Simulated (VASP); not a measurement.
```
PbF2
1.0
    0.00000     2.93364     2.93364
    2.93364     0.00000     2.93364
    2.93364     2.93364     0.00000
Pb F
1 2
Direct
  0.00000   0.00000   0.00000
  0.25000   0.25000   0.25000
  0.75000   0.75000   0.75000
```

The numbers are results of PW91 GGA, VASP's PBE PAW potentials (set 64) (plane waves; VASP 6.6.1), not measurements. Settings: 520 eV cut-off, 7×7×7 Γ-centred mesh, Gaussian smearing of 0.050 eV, potentials Pb_d F.

### Question
The job: PbF₂ (fluorite), 3 atoms, PW91, static run, 520 eV, 7×7×7 Γ-centred mesh. Roughly how much core time does it take on a busy server core?

### Answer
About 10 core-seconds (one run on a shared machine, a rough figure). It had 20 irreducible k-points, 18 bands, up to 1374 plane waves and 15 electronic steps.

The compound is PbF2 in the fluorite structure, the β form. This cell is one point of a volume scan, at 0.94 of the reference volume.
